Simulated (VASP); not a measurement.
These are PBEsol GGA, VASP's PBE PAW potentials (set 64) (plane waves; VASP 6.6.1) values and carry that method's errors.

VASP input:

**INCAR**
```
SYSTEM  =  Ni3Al
PREC  =  Accurate; ENCUT  =  400; LREAL  =  F
LASPH  =  T
EDIFF  =  1E-7; NELM  =  100; ALGO  =  Normal
LMAXMIX  =  4
ISMEAR  =  -5
GGA  =  PS
MAGMOM  =  -0.0 0.2 0.2 0.2
ISPIN  =  2
ISIF  =  2
LWAVE  =  F; LCHARG  =  T; LORBIT  =  11
NEDOS  =  601
LEFG  =  T
```

### KPOINTS
```
Automatic mesh
0
Gamma
10 10 10
0 0 0
```

**POSCAR**
```
Ni3Al
1
    3.5185715320     0.0000000000     0.0000000000
    0.0000000000     3.5185715320     0.0000000000
    0.0000000000     0.0000000000     3.5185715320
Al Ni
1 3
Direct
  0.0000000000   0.0000000000   0.0000000000
  0.0000000000   0.5000000000   0.5000000000
  0.5000000000   0.0000000000   0.5000000000
  0.5000000000   0.5000000000   0.0000000000
```

POTCAR, in this order: Al Ni (PBE.64 set). Program: vasp_std.

### Question
Estimate the energy per atom (σ→0) and band gap (on the k-mesh) of the non-magnetic state, in which this run ends.

### Answer

```json
{
  "energy per atom (σ→0)": "-6.071 eV/atom",
  "band gap (on the k-mesh)": "none (metal, semimetal or under 0.01 eV)"
}
```

OSZICAR:
```
...
DAV:  15    -0.242859883668E+02   -0.55587E-04   -0.79108E-05  5608   0.124E-01    0.540E-02
DAV:  16    -0.242859837891E+02    0.45777E-05   -0.56655E-05  5712   0.118E-01    0.232E-02
DAV:  17    -0.242859863220E+02   -0.25329E-05   -0.12629E-05  5628   0.614E-02    0.865E-03
DAV:  18    -0.242859866057E+02   -0.28373E-06   -0.14847E-06  5064   0.159E-02    0.307E-03
DAV:  19    -0.242859868436E+02   -0.23786E-06   -0.11464E-06  4932   0.162E-02    0.300E-03
DAV:  20    -0.242859871627E+02   -0.31915E-06   -0.47941E-08  2408   0.429E-03    0.160E-03
DAV:  21    -0.242859870742E+02    0.88547E-07   -0.94430E-08  2416   0.517E-03
   1 F= -.24285987E+02 E0= -.24285987E+02  d E =0.000000E+00  mag=    -0.0001
```

The compound is Ni3Al in the L1_2 structure. It was relaxed first. The run lost its small starting moments and ended in the non-magnetic state. Real Ni3Al is a weak ferromagnet, and a ferromagnetic state may lie lower with this functional too, so the vanishing moment shouldn't be read as its ground state. Larger starting moments would test this.
